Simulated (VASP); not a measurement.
TaS$_{2}$ (space group P6_3/mmc): the measured cell of entry 9007815 of the Crystallography Open Database is

```
CELL_PARAMETERS angstrom
      3.31400     0.00000     0.00000
     -1.65700     2.87001     0.00000
      0.00000     0.00000    12.09700
ATOMIC_POSITIONS crystal
  Ta 0.00000 0.00000 0.25000
  Ta 0.00000 0.00000 0.75000
  S  0.33333 0.66667 0.12120
  S  0.66667 0.33333 0.62120
  S  0.33333 0.66667 0.37880
  S  0.66667 0.33333 0.87880
```

Level of theory: SCAN meta-GGA, VASP's PBE PAW potentials (set 64) (plane waves; VASP). Numerical set-up: 400 eV cut-off, 12×12×3 Γ-centred mesh, tetrahedra with Blöchl corrections, potentials Ta_pv S.

The calculation is for a static lattice at zero pressure; the measurement, whose temperature isn't given here, holds thermal and zero-point expansion. The entry's conditions were not checked, so it may have been measured under pressure.

Task: How far does the relaxed conventional cell lie from the measured one?

Result: 
|  | measured | computed | difference |
|---|---|---|---|
| a (Å) | 3.314 | 3.320 | +0.2 % |
| c (Å) | 12.097 | 12.602 | +4.2 % |
| V (Å³/atom) | 19.18 | 20.05 | +4.6 % |

The structure comes from a measured TaS2 entry (P6_3/mmc) of the Crystallography Open Database, whose conditions weren't checked. It was relaxed first. Symmetry was kept, so distortions that lower it aren't found.
